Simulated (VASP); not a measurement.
An input for the unnamed code (written as the equivalent of a VASP run, and not itself run):

Unnamed-code input:
```yaml
crystal:
  lattice:
    - [-1.5800014, 1.5563014, 1.5800014]
    - [1.5800014, -1.5563014, 1.5800014]
    - [1.5800014, 1.5563014, -1.5800014]
  atoms:
    - { symbol: Mo, position: [0.0000000, 0.0000000, 0.0000000] }
kpoints:
  mp_grid: { grid: [16, 16, 16] }
hamiltonian:
  xc: pbe
  pseudopotentials: { kind: paw }
scf:
  occupations: { method: methfessel_paxton, width: 0.1 }
  max_iter: 100
output: { forces: true, stress: true, eigenvalues: true }
```

### Question
Write the VASP files for the same calculation (PBE).

### Answer
One answer among several that fit: 
**POSCAR**
```
Mo
1.0
 -1.5800013705   1.5563013500   1.5800013705
  1.5800013705  -1.5563013500   1.5800013705
  1.5800013705   1.5563013500  -1.5800013705
Mo
1
direct
  0.0000000000   0.0000000000   0.0000000000
```

KPOINTS:
```
Automatic mesh
0
Gamma
16 16 16
0 0 0
```

### INCAR
```
! general
SYSTEM  = Mo
PREC    = Accurate
ENCUT   = 480
LREAL   = .FALSE.   ! projection in real space or not
LASPH   = .TRUE.

! electronic loop
EDIFF   = 1E-7   ! SCF stop (eV)
NELM    = 100
ALGO    = Normal
LMAXMIX = 4

! smearing
ISMEAR  = 1   ! Methfessel-Paxton
SIGMA   = 0.1   ! width (eV)

! functional
GGA     = PE

! ions
ISIF    = 2   ! forces and stress, cell fixed

! output
LWAVE   = .FALSE.
LCHARG  = .FALSE.
```

POTCAR, in this order: Mo_sv (PBE.64 set). Program: vasp_std.

Limits of the translation: each code has its own PAW files, so the cut-off isn't converted (ENCUT is set for VASP's; basis.ecutwfc is left out, and the unnamed code then takes the one that its files recommend); the unnamed code stops its SCF on the density residual and VASP on the energy change (EDIFF).

The compound is Mo in the bcc structure. This cell was strained or had an atom moved on purpose.
